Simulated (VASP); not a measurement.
Calculation: PBE GGA, VASP's PBE PAW potentials (set 64) (plane waves; VASP).

The input files of a VASP run:

### KPOINTS
```
Regular mesh
0
Gamma
  5 5 3
```

POSCAR:
```
Dy
1.0
  3.5787290000   0.0000000000   0.0000000000
 -1.7893650000   3.0992700000   0.0000000000
  0.0000000000   0.0000000000   5.4816410000
Dy
2
Cartesian
 -0.0000021227   2.0661810331   1.3704102500
  1.7893661227   1.0330889669   4.1112307500
```

INCAR:
```
SYSTEM = Dy
PREC = Accurate; ENCUT = 300; LREAL = .FALSE.
LASPH = .TRUE.
EDIFF = 1E-6; NELM = 100; ALGO = Normal
LMAXMIX = 6
ISMEAR = 0; SIGMA = 0.1
GGA = PE
ISPIN = 2
ISIF = 2
LWAVE = .FALSE.; LCHARG = .FALSE.; LORBIT = 11
```

POTCAR, in this order: Dy (PBE.64 set). Program: vasp_std. The INCAR's line for the spin-polarised start is left out here.

Output of the run:

File OSZICAR:
```
       N       E                     dE             d eps       ncg     rms          rms(c)
DAV:   1     0.241925642056E+03    0.24193E+03   -0.11021E+04  1456   0.269E+03
DAV:   2     0.272912358142E+02   -0.21463E+03   -0.19990E+03  1367   0.295E+02
DAV:   3    -0.720711298440E+01   -0.34498E+02   -0.32912E+02  1518   0.110E+02
DAV:   4    -0.137667649375E+02   -0.65597E+01   -0.64374E+01  2271   0.407E+01
DAV:   5    -0.141033187122E+02   -0.33655E+00   -0.33505E+00  1862   0.112E+01    0.351E+01
DAV:   6    -0.401161460489E+02   -0.26013E+02   -0.13585E+02  1306   0.183E+02    0.188E+02
DAV:   7    -0.269582987021E+02    0.13158E+02   -0.67771E+00  1497   0.238E+01    0.145E+02
DAV:   8    -0.163097318317E+02    0.10649E+02   -0.48349E+01  1386   0.453E+01    0.469E+01
DAV:   9    -0.168558369679E+02   -0.54611E+00   -0.37096E+00  1922   0.123E+01    0.767E+01
DAV:  10    -0.200533771238E+02   -0.31975E+01   -0.19651E+00  1569   0.223E+01    0.596E+01
DAV:  11    -0.180260814080E+02    0.20273E+01   -0.42212E-01  1575   0.157E+01    0.500E+01
DAV:  12    -0.156902766069E+02    0.23358E+01   -0.17938E+00  1447   0.231E+01    0.293E+01
DAV:  13    -0.153801745810E+02    0.31010E+00   -0.92672E-01  1851   0.123E+01    0.159E+01
DAV:  14    -0.154596653799E+02   -0.79491E-01   -0.17766E-01  1855   0.314E+00    0.123E+01
DAV:  15    -0.155096437799E+02   -0.49978E-01   -0.39783E-02  2092   0.212E+00    0.115E+01
DAV:  16    -0.156046835848E+02   -0.95040E-01   -0.51433E-02  1594   0.604E+00    0.104E+01
DAV:  17    -0.156994634313E+02   -0.94780E-01   -0.53991E-02  1807   0.491E+00    0.102E+01
DAV:  18    -0.156549614515E+02    0.44502E-01   -0.63260E-02  1640   0.416E+00    0.695E+00
DAV:  19    -0.155747745206E+02    0.80187E-01   -0.10036E-01  1553   0.531E+00    0.284E+00
DAV:  20    -0.155642273826E+02    0.10547E-01   -0.14874E-02  1858   0.107E+00    0.254E+00
DAV:  21    -0.155638730153E+02    0.35437E-03   -0.62152E-03  1722   0.893E-01    0.218E+00
DAV:  22    -0.155645498660E+02   -0.67685E-03   -0.20444E-02  1703   0.187E+00    0.183E+00
DAV:  23    -0.155656134680E+02   -0.10636E-02   -0.12029E-02  1708   0.142E+00    0.658E-01
DAV:  24    -0.155691429644E+02   -0.35295E-02   -0.39800E-03  1954   0.587E-01    0.795E-01
DAV:  25    -0.155689953104E+02    0.14765E-03   -0.57713E-04  1861   0.129E-01    0.799E-01
DAV:  26    -0.155691647661E+02   -0.16946E-03   -0.11260E-04  1778   0.149E-01    0.699E-01
DAV:  27    -0.155698840664E+02   -0.71930E-03   -0.12950E-04  1732   0.167E-01    0.529E-01
DAV:  28    -0.155716806820E+02   -0.17966E-02   -0.27485E-03  1505   0.108E+00    0.705E-01
DAV:  29    -0.155717943358E+02   -0.11365E-03   -0.86841E-04  1588   0.261E-01    0.582E-01
DAV:  30    -0.155718128565E+02   -0.18521E-04   -0.14113E-04  1855   0.176E-01    0.439E-01
DAV:  31    -0.155718178431E+02   -0.49865E-05   -0.40664E-05  1908   0.923E-02    0.355E-01
DAV:  32    -0.155718230955E+02   -0.52524E-05   -0.16467E-05  1996   0.626E-02    0.248E-01
DAV:  33    -0.155718082176E+02    0.14878E-04   -0.14888E-05  1751   0.557E-02    0.126E-01
DAV:  34    -0.155718035688E+02    0.46488E-05   -0.10223E-05  1504   0.455E-02    0.894E-02
DAV:  35    -0.155718034859E+02    0.82863E-07   -0.12952E-05  1385   0.242E-02    0.729E-02
DAV:  36    -0.155718033650E+02    0.12096E-06   -0.21709E-06   995   0.337E-02
   1 F= -.15571803E+02 E0= -.15542110E+02  d E =-.593872E-01  mag=     9.7111
```

OUTCAR:
```
------------------------ aborting loop because EDIFF is reached ----------------------------------------
  FORCE on cell =-STRESS in cart. coord.  units (eV):
  Direction    XX          YY          ZZ          XY          YZ          ZX
  --------------------------------------------------------------------------------------
  Total        0.4622251      0.4622250      1.8438062     -0.0000001      0.0000000      0.0000000
  in kB       12.1805053     12.1805035     48.5877771     -0.0000020      0.0000000      0.0000000
  external PRESSURE =      24.3162620 kB  Pullay stress =       0.0000000 kB
  volume of cell :       60.80
      direct lattice vectors                 reciprocal lattice vectors
     3.578729000  0.000000000  0.000000000     0.279428814  0.161328358  0.000000000
    -1.789365000  3.099270000  0.000000000     0.000000000  0.322656626  0.000000000
     0.000000000  0.000000000  5.481641000     0.000000000  0.000000000  0.182427124
 POSITION                                       TOTAL-FORCE (eV/Angst)
 -----------------------------------------------------------------------------------
     -0.00000      2.06618      1.37041        -0.000000      0.000000      0.000000
      1.78937      1.03309      4.11123         0.000000     -0.000000      0.000000
 -----------------------------------------------------------------------------------
    total drift:                               -0.001817      0.000692     -0.000014
  FREE ENERGIE OF THE ION-ELECTRON SYSTEM (eV)
  ---------------------------------------------------
  free  energy   TOTEN  =       -15.5718033650 eV

  energy  without entropy=      -15.5124161301  energy(sigma->0) =      -15.54210975

 total charge

# of ion       s       p       d       f       tot
--------------------------------------------------
    1        2.168   5.788   0.548   9.270  17.773
    2        2.168   5.788   0.548   9.270  17.773
--------------------------------------------------
tot          4.336  11.575   1.096  18.540  35.547

 magnetization (x)

# of ion       s       p       d       f       tot
--------------------------------------------------
    1        0.011  -0.038   0.098   4.588   4.660
    2        0.011  -0.038   0.098   4.588   4.660
--------------------------------------------------
tot          0.021  -0.075   0.197   9.176   9.319
```
(Selected blocks of OUTCAR.)

**OUTCAR**
```
 val. band max:        2.8842024871   @ k =   0.2000  -0.0000   0.0000

 cond. band min:       2.9147739469   @ k =   0.2000   0.2000   0.3333


 Fermi energy:         2.9022029353

 spin component 1

 k-point     1 :       0.0000    0.0000    0.0000
  band No.  band energies     occupation
      1     -44.1697      1.00000
      2     -44.0831      1.00000
      3     -20.5687      1.00000
      4     -19.7107      1.00000
      5     -19.7107      1.00000
      6     -19.6900      1.00000
      7     -19.5656      1.00000
      8     -19.5656      1.00000
      9      -2.2429      1.00000
     10      -0.8186      1.00000
     11      -0.8186      1.00000
     12      -0.7498      1.00000
     13      -0.7498      1.00000
     14      -0.5959      1.00000
     15      -0.5959      1.00000
     16      -0.5685      1.00000
     17      -0.5685      1.00000
     18      -0.4245      1.00000
     19      -0.4169      1.00000
     20      -0.0228      1.00000
     21       0.0997      1.00000
     22       0.2035      1.00000
     23       0.2271      1.00000
     24       0.7960      1.00000
     25       4.5338      0.00000
     26       4.8951      0.00000
     27       4.8951      0.00000
     28       5.5086      0.00000
     29       5.7038      0.00000

 k-point     2 :       0.2000   -0.0000    0.0000
  band No.  band energies     occupation
      1     -44.1510      1.00000
      2     -44.0789      1.00000
      3     -20.4741      1.00000
      4     -19.8841      1.00000
      5     -19.7705      1.00000
      6     -19.7459      1.00000
      7     -19.7429      1.00000
      8     -19.5863      1.00000
      9      -1.3190      1.00000
     10      -0.8460      1.00000
     11      -0.8242      1.00000
     12      -0.7745      1.00000
     13      -0.7517      1.00000
     14      -0.6100      1.00000
     15      -0.5787      1.00000
     16      -0.5675      1.00000
     17      -0.5529      1.00000
...
```

At this cut-off the stress carries a Pulay error, which pulls relaxed volumes low.  The run has a ferromagnetic start, with 5 μB on each atom. The open 4f shell is in the valence and treated by plain PBE, without a U or spin–orbit coupling. This describes localised 4f electrons poorly, so the 4f levels near the Fermi energy and the moments shouldn't be taken as those of real Dy. The valence and conduction band edges in OUTCAR don't mean a gap: the run gives a metal, with partly filled bands.

The structure comes from a computed database's Dy entry; how it stands against other phases isn't given here. The cell was not relaxed at this level. The k-mesh is coarse (spacing up to 0.41 per Å, 2π included), so the numbers may not be converged in it. The run is one of a series of settings (KPOINTS 5×5×3 Γ-centred mesh against the base run), some of them coarse on purpose.
